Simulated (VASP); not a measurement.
VASP runs on WSi$_{2}$ (MoSi2 type, distorted) share one base input (PBE GGA, plane waves, VASP's PBE PAW potentials (set 64)) and change the settings named in each case.

INCAR:
```
! general
SYSTEM  = WSi2
PREC    = Accurate
ENCUT   = 400
LREAL   = .FALSE.   ! projection in real space or not
LASPH   = .TRUE.   ! aspherical one-centre terms

! electronic loop
EDIFF   = 1E-6
NELM    = 100
ALGO    = Normal   ! blocked Davidson
LMAXMIX = 6   ! l cut-off of mixed one-centre charges

! smearing
ISMEAR  = 1
SIGMA   = 0.1   ! width (eV)

! functional
GGA     = PE   ! PBE

! ions
ISIF    = 2   ! forces and stress, cell fixed

! output
LWAVE   = .FALSE.
LCHARG  = .FALSE.
```

POSCAR:
```
WSi2
1
   -1.5995660000     1.6183030000     3.9922270000
    1.5995660000    -1.6183030000     3.9922270000
    1.5995660000     1.6183030000    -3.9922270000
Si W
2 1
Direct
  0.6650000000   0.6650000000   0.0000000000
  0.3350000000   0.3350000000   0.0000000000
 -0.0000000000   0.0304320000   0.0304320000
```

File KPOINTS:
```
Automatic mesh
0
Gamma
12 12 12
0 0 0
```

POTCAR, in this order: Si W_sv (PBE.64 set). Program: vasp_std.

```json
[
 {"change": "base run", "E(σ→0) (eV/atom)": "-8.2501", "pressure (GPa)": "-1.13"},
 {"change": "ENCUT = 520, POTCAR Si W (PBE.64 set)", "E(σ→0) (eV/atom)": "-8.2755", "pressure (GPa)": "___"},
 {"change": "ENCUT = 520, POTCAR Si_GW W_sv (PBE.64 set)", "E(σ→0) (eV/atom)": "-8.2487", "pressure (GPa)": "-0.97"},
 {"change": "ENCUT = 520", "E(σ→0) (eV/atom)": "-8.2504", "pressure (GPa)": "-1.11"}
]
```

Task: Some entries are withheld; supply them.

Result: 
- ENCUT = 520, POTCAR Si W (PBE.64 set), pressure (GPa): -1.85

Energies of different potentials or functionals have different zeros. Unless said otherwise, spin-orbit coupling is left out, though it shifts the bands of the heavy elements here.

Left out are runs that ran out of time, are held back, or changed the cell or the kind of run, fixed moments of cells without a moment, rows past the twelfth, gaps on odd meshes, pressures of charged cells and columns that move by less than the noise.

The compound is WSi2 in a distorted MoSi2 type structure: the cell is strained from tetragonal to orthorhombic and W is shifted off its symmetric site. Nothing was relaxed, so forces and anisotropic stress remain.
